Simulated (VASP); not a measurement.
Wanted: the native input for a VASP 6.6.1 run.

```yaml
Task: density of states
Functional: LDA
Potentials_or_basis: VASP PAW LDA potentials, release 64 (Cu, F)
Cutoff: 520 eV
k_mesh: 10 × 10 × 6
Occupations: fermi-dirac, width 0.05 eV
Spin: no spin polarisation
Hubbard_terms: Cu d U = 4 eV
k_mesh_for_the_DOS: 15 × 15 × 9
Occupations_for_the_DOS: tetrahedron
Further_INCAR_settings: ALGO = Normal; EDIFF = 1e-06; NBANDS = 20
```

Crystal: CuF2.

```
CELL_PARAMETERS angstrom
2.93669 0.00000 0.00000
-1.46835 2.54325 0.00000
0.00000 0.00000 4.73749
ATOMIC_POSITIONS crystal
Cu 0.00000 0.00000 0.00000
F 0.33333 0.66667 0.25200
F 0.66667 0.33333 0.74800
```

The cell comes from a database or a generator and needn't be the stable form of this composition.

One way to write it, as run:

POSCAR

```
CuF2
1.0
    2.9366921300      0.0000000000      0.0000000000
   -1.4683460700      2.5432499900      0.0000000000
    0.0000000000      0.0000000000      4.7374939100
Cu F
1 2
Direct
    0.0000000000      0.0000000000      0.0000000000
    0.3333333333      0.6666666667      0.2520000000
    0.6666666667      0.3333333333      0.7480000000
```

INCAR.step1

```
PREC = Accurate
ENCUT = 520
EDIFF = 1E-6
ISMEAR = -1
SIGMA = 0.05
LREAL = False
LASPH = True
NELM = 100
ALGO = Normal
ISIF = 2
LWAVE = False
LCHARG = True
LMAXMIX = 4
LDAU = True
LDAUTYPE = 2
LDAUL = 2 -1
LDAUU = 4 0
LDAUJ = 0 0
LDAUPRINT = 1
NBANDS = 20
```

KPOINTS.step1

```
Automatic mesh
0
Gamma
  10 10 6
```

INCAR.step2

```
PREC = Accurate
ENCUT = 520
EDIFF = 1E-6
ISMEAR = -5
SIGMA = 0.05
LREAL = False
LASPH = True
NELM = 100
ALGO = Normal
ISIF = 2
LWAVE = False
LCHARG = False
LMAXMIX = 4
LDAU = True
LDAUTYPE = 2
LDAUL = 2 -1
LDAUU = 4 0
LDAUJ = 0 0
LDAUPRINT = 1
LORBIT = 10
NBANDS = 20
NEDOS = 2001
ICHARG = 11
```

KPOINTS.step2

```
Automatic mesh
0
Gamma
  15 15 9
```

Potentials or basis: VASP PAW LDA potentials, release 64 (Cu, F).

Command:

```console
$ cat potpaw_LDA.64/Cu/POTCAR potpaw_LDA.64/F/POTCAR > POTCAR
$ cp INCAR.step1 INCAR
$ cp KPOINTS.step1 KPOINTS
$ mpirun -np 1 vasp_std > vasp.out
$ cp INCAR.step2 INCAR
$ cp KPOINTS.step2 KPOINTS
$ mpirun -np 1 vasp_std > vasp.out
```

Results of the run:

```yaml
Valence_electrons_inside_the_program's_atomic_spheres: Cu 9.76; F 5.98
```

Caveat: an odd number of electrons without spin polarisation forces a metal; a magnetic or distorted state may lie lower; the run has no spin polarisation; U without spin polarisation on a metal has little footing.

It took 42 s on 1 thread of Intel(R) Xeon(R) 6975P-C (Granite Rapids) (shared host), peak memory 0.24 GiB.
